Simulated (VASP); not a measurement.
# EuBr2 (I4/mmm) in VASP: single point with PBEsol

Aim: the single point of EuBr2 with PBEsol.

Everything below comes from runs of VASP 6.6.1. Logs are shortened: lines on timing, memory, paths and dates and some standing lists are left out, and cuts for length are marked.

## (1) The cell of the first run

It takes space group I4/mmm (No. 139, tetragonal). Conventional cell: a = 3.725 Å, b = 3.725 Å, c = 12.674 Å, α = 90.00°, β = 90.00°, γ = 90.00°. Eu (site symmetry 4/mmm) has 8 Br at 3.13 Å and 4 Eu at 3.72 Å within 4.1 Å. Within 4.1 Å of Br (site symmetry 4mm) lie 4 Eu at 3.13 Å and 9 Br at 3.36 to 3.97 Å.

## (2) Single point, PBEsol, collinear spin, ferromagnetic start

Contents of INCAR:

```
  ALGO = Normal
  EDIFF = 1E-6
  ENCUT = 520
  GGA = PS
  ISIF = 2
  ISMEAR = 0
  ISPIN = 2
  LASPH = T
  LCHARG = F
  LMAXMIX = 6
  LORBIT = 11
  LREAL = F
  LWAVE = F
  MAGMOM = 7 0 0
  NBANDS = 26
  NELM = 150
  PREC = Accurate
  SIGMA = 0.05
```

Contents of KPOINTS:

```
k-points
0
Gamma
  10 10 10
```

Contents of POSCAR:

```
EuBr2
1.0
   -1.8622806373      1.8622806373      6.3369367910
    1.8622806373     -1.8622806373      6.3369367910
    1.8622806373      1.8622806373     -6.3369367910
Eu Br
1 2
Direct
    0.0000000000      0.0000000000      0.0000000000
    0.3672719498      0.3672719498      0.0000000000
    0.6327280502      0.6327280502      0.0000000000
```

Potentials or basis: VASP PAW PBE potentials, release 64 (Eu, Br).

The run is started by

```
> cat potpaw_PBE.64/Eu/POTCAR potpaw_PBE.64/Br/POTCAR > POTCAR
> mpirun -np 1 vasp_std > vasp.out
```

OUTCAR:

```text
EDIFF = 1E-6
   ENCUT = 520
   GGA = PS
   ISIF = 2
   ISMEAR = 0
   ISPIN = 2
   LASPH = T
   LORBIT = 11
   LREAL = F
   NELM = 150
   PREC = Accurate

 ion  position               nearest neighbor table
   1  0.000  0.000  0.000-   3 3.13   3 3.13   2 3.13   3 3.13   2 3.13   2 3.13   3 3.13   2 3.13

   2  0.367  0.367  0.000-   1 3.13   1 3.13   1 3.13   1 3.13
   3  0.633  0.633  0.000-   1 3.13   1 3.13   1 3.13   1 3.13

  LATTYP: Found a body centered tetragonal cell.
 ALAT       =     3.7245612746
 C/A-ratio  =     3.4027829448

  Lattice vectors:

 A1 = (  -1.8622806373,   1.8622806373,   6.3369367910)
 A2 = (   1.8622806373,  -1.8622806373,   6.3369367910)
 A3 = (   1.8622806373,   1.8622806373,  -6.3369367910)

Analysis of symmetry for initial positions (statically):
=====================================================================
 Subroutine PRICEL returns:
 Original cell was already a primitive cell.

 Routine SETGRP: Setting up the symmetry group for a
 body centered tetragonal supercell.

 Subroutine GETGRP returns: Found 16 space group operations
 (whereof 16 operations were pure point group operations)
 out of a pool of 16 trial point group operations.

The static configuration has the point symmetry D_4h.

Analysis of symmetry for dynamics (positions and initial velocities):
=====================================================================
 Subroutine PRICEL returns:
 Original cell was already a primitive cell.

 Routine SETGRP: Setting up the symmetry group for a
 body centered tetragonal supercell.

 Subroutine GETGRP returns: Found 16 space group operations
 (whereof 16 operations were pure point group operations)
 out of a pool of 16 trial point group operations.

The dynamic configuration has the point symmetry D_4h.

Analysis of structural, dynamic, and magnetic symmetry:
=====================================================================
 Subroutine PRICEL returns:
 Original cell was already a primitive cell.

 Routine SETGRP: Setting up the symmetry group for a
 body centered tetragonal supercell.

 Subroutine GETGRP returns: Found 16 space group operations
 (whereof 16 operations were pure point group operations)
 out of a pool of 16 trial point group operations.

The overall configuration has the point symmetry D_4h.

 Subroutine INISYM returns: Found 16 space group operations
 (whereof 16 operations are pure point group operations),
 and found     1 'primitive' translations

----------------------------------------------------------------------------------------

                                     Primitive cell

  volume of cell :      87.9082

  direct lattice vectors                    reciprocal lattice vectors
    -1.862280637  1.862280637  6.336936791     0.000000000  0.268487998  0.078902476
     1.862280637 -1.862280637  6.336936791     0.268487998  0.000000000  0.078902476
     1.862280637  1.862280637 -6.336936791     0.268487998  0.268487998  0.000000000

  length of vectors
     6.862430053  6.862430053  6.862430053     0.279841751  0.279841751  0.379699368

  position of ions in fractional coordinates (direct lattice)
     0.000000000  0.000000000  0.000000000
     0.367271950  0.367271950  0.000000000
     0.632728050  0.632728050  0.000000000

  ion indices of the primitive-cell ions
   primitive index   ion index
                 1           1
                 2           2
                 3           3

----------------------------------------------------------------------------------------

 KPOINTS: k-points

Automatic generation of k-mesh.
 Grid dimensions read from file:
 generate k-points for:   10   10   10

 Generating k-lattice:

  Cartesian coordinates                     Fractional coordinates (reciprocal lattice)
     0.000000000  0.026848800  0.007890248     0.100000000  0.000000000 -0.000000000
     0.026848800  0.000000000  0.007890248     0.000000000  0.100000000 -0.000000000
     0.026848800  0.026848800  0.000000000     0.000000000  0.000000000  0.100000000

  Length of vectors
     0.027984175  0.027984175  0.037969937

  Shift w.r.t. Gamma in fractional coordinates (k-lattice)
     0.000000000  0.000000000  0.000000000

 Subroutine IBZKPT returns following result:
 ===========================================

 Found    102 irreducible k-points:

 Following reciprocal coordinates:
            Coordinates               Weight
  0.000000  0.000000  0.000000      1.000000
  0.100000  0.000000  0.000000      8.000000
  0.200000  0.000000  0.000000      8.000000
  0.300000  0.000000  0.000000      8.000000
  0.400000  0.000000  0.000000      8.000000
  0.500000  0.000000 -0.000000      4.000000
[... 16 lines left out ...]
  0.300000  0.300000  0.000000      8.000000
  0.400000  0.300000  0.000000     16.000000
 [... further k-points ...]
   k-points           NKPTS =    102   k-points in BZ     NKDIM =    102   number of bands    NBANDS=     26
   number of dos      NEDOS =    301   number of ions     NIONS =      3
   total plane-waves  NPLWV = 157464
   dimension x,y,z NGX =    54 NGY =   54 NGZ =   54
   dimension x,y,z NGXF=   108 NGYF=  108 NGZF=  108
   ions per type =               1   2
   NGX,Y,Z   is equivalent  to a cutoff of  13.08, 13.08, 13.08 a.u.
   NGXF,Y,Z  is equivalent  to a cutoff of  26.16, 26.16, 26.16 a.u.
 SYSTEM =  unknown system
   PREC   = accura    normal or accurate (medium, high low for compatibility)
   ISTART =      0    job   : 0-new  1-cont  2-samecut
   ICHARG =      2    charge: 1-file 2-atom 10-const
   ISPIN  =      2    spin polarized calculation?
   LNONCOLLINEAR =      F non collinear calculations
   LSORBIT =      F    spin-orbit coupling
   LASPH  =      T    aspherical Exc in radial PAW
   ENCUT  =  520.0 eV  38.22 Ry    6.18 a.u.  12.76 12.76 12.76*2*pi/ulx,y,z
   NELM   =    150;   NELMIN=  2; NELMDL= -5     # of ELM steps
   EDIFF  = 0.1E-05   stopping-criterion for ELM
   LREAL  =      F    real-space projection
   EDIFFG = 0.1E-04   stopping-criterion for IOM
   NSW    =      0    number of steps for IOM
   IBRION =     -1    ionic relax: 0-MD 1-quasi-New 2-CG
   NFREE  =      0    steps in history (QN), initial steepest desc. (CG)
   ISIF   =      2    stress and relaxation
   ISYM   =      2    0-nonsym 1-usesym 2-fastsym
   POTIM  = 0.5000    time-step for ionic-motion
   TEBEG  =    0.0;   TEEND  =   0.0 temperature during run
   PSTRESS=    0.0 pullay stress
   NELECT =      31.0000    total number of electrons
   NUPDOWN=      -1.0000    fix difference up-down
   EMIN   =  10.00;   EMAX   =-10.00  energy-range for DOS
   EFERMI =   0.00;   METHOD = LEGACY
   ISMEAR =     0;   SIGMA  =   0.05  broadening in eV -4-tet -1-fermi 0-gaus
   EFERMI_NEDOS =   21; number of points for ismear=-14 and -15
   IALGO  =     38    algorithm
   IMIX   =      4    mixing-type and parameters
     AMIX     =   0.40;   BMIX     =  1.00
     AMIX_MAG =   1.60;   BMIX_MAG =  1.00
  volume/ion in A,a.u.               =      29.30       197.74
  Fermi-wavevector in a.u.,A,eV,Ry     =   1.156606  2.185669 18.201030  1.337738
  Thomas-Fermi vector in A             =   2.293225
   LORBIT       =     11    0 simple, 1 ext, 2 COOP (PROOUT), +10 PAW based schemes
   GGA     = PS    functional components
   LHFCALC =     F    Hartree Fock is set to
   AEXX    =    0.0000 exact exchange contribution
   IVDW    =     0    specifies the selected vdW correction
   LEPSILON=     F    determine dielectric tensor
   LRPA    =     F    only Hartree local field effects (RPA)
 spin polarized calculation
 Gauss-broadening in eV      SIGMA  =   0.05
  energy-cutoff  :      520.00
  volume of cell :       87.91
 maximum number of plane-waves:      2385
 NGX is ok and might be reduce to    54
   NGX = 25   NGY = 25   NGZ = 25

 number of electron      30.9999999 magnetization       6.9998502

 Free energy of the ion-electron system (eV)
  ---------------------------------------------------
  ext. energy  EPLUGINS =         0.00000000
  ---------------------------------------------------
  free energy    TOTEN  =       -21.07559254 eV

  energy without entropy =      -21.07332820  energy(sigma->0) =      -21.07446037

 E-fermi :   3.3146     XC(G=0):  -9.2471

 val. band max:        3.3070333631   @ k =  -0.4000   0.5000   0.4000
 cond. band min:       3.3148721047   @ k =  -0.3000  -0.4000   0.3000
 fundamental gap:      0.0078387416
 Fermi energy:         3.3145510167

 spin component 1

 k-point     1 :       0.0000    0.0000    0.0000
  band No.  band energies     occupation
      1     -38.3278      1.00000
      2     -17.2652      1.00000
      3     -17.0323      1.00000
      4     -17.0323      1.00000
      5     -13.0890      1.00000
      6     -12.3111      1.00000
[... 18 lines left out ...]
     25       7.9263      0.00000
     26       7.9263      0.00000
[... 644 lines left out ...]
      4     -17.1061      1.00000
      5     -12.4956      1.00000
      6     -12.2856      1.00000
[... 18 lines left out ...]
     25       8.1194      0.00000
     26       9.5296      0.00000

 [... further k-points ...]

 spin component 2

 k-point     1 :       0.0000    0.0000    0.0000
  band No.  band energies     occupation
      1     -35.2375      1.00000
      2     -15.1756      1.00000
      3     -14.7329      1.00000
      4     -14.7329      1.00000
      5     -13.0899      1.00000
      6     -12.1547      1.00000
[... 18 lines left out ...]
     25       8.9391      0.00000
     26       8.9392      0.00000
[... 644 lines left out ...]
      4     -14.8512      1.00000
      5     -12.4236      1.00000
      6     -12.3048      1.00000
[... 18 lines left out ...]
     25       9.1746      0.00000
     26      10.0976      0.00000

 [... further k-points ...]

------------------------ aborting loop because EDIFF is reached ----------------------------------------

  FORCE on cell =-STRESS in cart. coord.  units (eV):
  Direction    XX          YY          ZZ          XY          YZ          ZX
  --------------------------------------------------------------------------------------
  -------------------------------------------------------------------------------------
  Total       -0.2413644     -0.2413644     -0.1869879      0.0000000     -0.0000000      0.0000000
  in kB       -4.3990028     -4.3990028     -3.4079606      0.0000000     -0.0000000      0.0000000
  external PRESSURE =      -4.0686554 kB  Pullay stress =       0.0000000 kB

 VOLUME and BASIS-vectors are now :
 -----------------------------------------------------------------------------
  energy-cutoff  :      520.00
  volume of cell :       87.91
      direct lattice vectors                 reciprocal lattice vectors
    -1.862280637  1.862280637  6.336936791     0.000000000  0.268487998  0.078902476
     1.862280637 -1.862280637  6.336936791     0.268487998  0.000000000  0.078902476
     1.862280637  1.862280637 -6.336936791     0.268487998  0.268487998  0.000000000

 POSITION                                       TOTAL-FORCE (eV/Angst)
 -----------------------------------------------------------------------------------
      0.00000      0.00000      0.00000        -0.000000     -0.000000      0.000000
      0.00000      0.00000      4.65476         0.000000      0.000000      0.006174
      0.00000      0.00000      8.01912         0.000000      0.000000     -0.006174
 -----------------------------------------------------------------------------------
    total drift:                                0.000000     -0.000000      0.000000

  FREE ENERGIE OF THE ION-ELECTRON SYSTEM (eV)
  ---------------------------------------------------
  free  energy   TOTEN  =       -21.0755925394 eV

  energy  without entropy=      -21.0733282046  energy(sigma->0) =      -21.07446037

 total charge

# of ion       s       p       d       f       tot
--------------------------------------------------
    1        2.021   5.726   0.279   6.718  14.743
    2        1.602   3.253   0.013   0.000   4.868
    3        1.602   3.253   0.013   0.000   4.868
--------------------------------------------------
tot          5.225  12.232   0.306   6.718  24.480

 magnetization (x)

# of ion       s       p       d       f       tot
--------------------------------------------------
    1       -0.011  -0.101   0.087   6.686   6.661
    2       -0.001  -0.034   0.004   0.000  -0.032
    3       -0.001  -0.034   0.004   0.000  -0.032
--------------------------------------------------
tot         -0.013  -0.169   0.094   6.686   6.598
```

Wall time 34 min (1 thread of Intel Xeon 6975P-C (Granite Rapids), shared host); peak memory 0.82 GiB.

What came out:

- Free energy: -21.0756 eV
- Pressure: -0.4 GPa
- Largest force: 0.006 eV/Å
- Band gap on the k mesh: zero (filled and empty bands overlap)
- Net moment: 7.00 μB per cell
- Site moments: Eu +6.66; Br -0.03 μB
- Valence electrons inside the program's atomic spheres: Eu 14.74; Br 4.87

Forces on the atoms (eV/Å):
```
Eu   0.000  0.000  0.000
Br   0.000  0.000  0.006
Br   0.000  0.000 -0.006
```

Levels at points of the mesh, in eV from the Fermi level:
Spin up:
| k point | band 17 | band 18 | band 19 | band 20 | band 21 | band 22 |
| --- | --- | --- | --- | --- | --- | --- |
| (0.00, 0.00, 0.00) | -0.20 | -0.12 | -0.07 | -0.07 | 1.39 | 2.27 |
| (0.50, 0.00, 0.00) | -0.17 | -0.16 | -0.02 | 0.42 | 2.36 | 2.98 |
| (0.50, 0.50, 0.00) | -0.17 | -0.16 | -0.05 | 1.55 | 3.60 | 4.07 |
| (0.50, 0.50, 0.50) | -0.20 | -0.14 | -0.08 | -0.08 | 1.42 | 3.01 |
Spin down:
```
           k point  band 9  band 10  band 11  band 12  band 13  band 14  band 15  band 16
(0.00, 0.00, 0.00)   -3.45    -3.07    -3.07    -2.51     0.36     1.85     3.10     3.74
(0.50, 0.00, 0.00)   -4.23    -3.51    -3.17    -2.87     1.26     3.02     3.85     3.91
(0.50, 0.50, 0.00)   -4.97    -4.91    -4.45    -2.83     2.10     4.08     4.18     4.30
(0.50, 0.50, 0.50)   -3.33    -3.33    -3.19    -3.19     0.32     1.97     3.75     3.86
```

Caveat: the PAW data sets were made with another functional, which shifts forces and pressure a little; spin-orbit coupling is left out, which moves the levels of the heavy elements; semilocal functionals describe open f shells poorly, which spoils levels, moments and volumes.
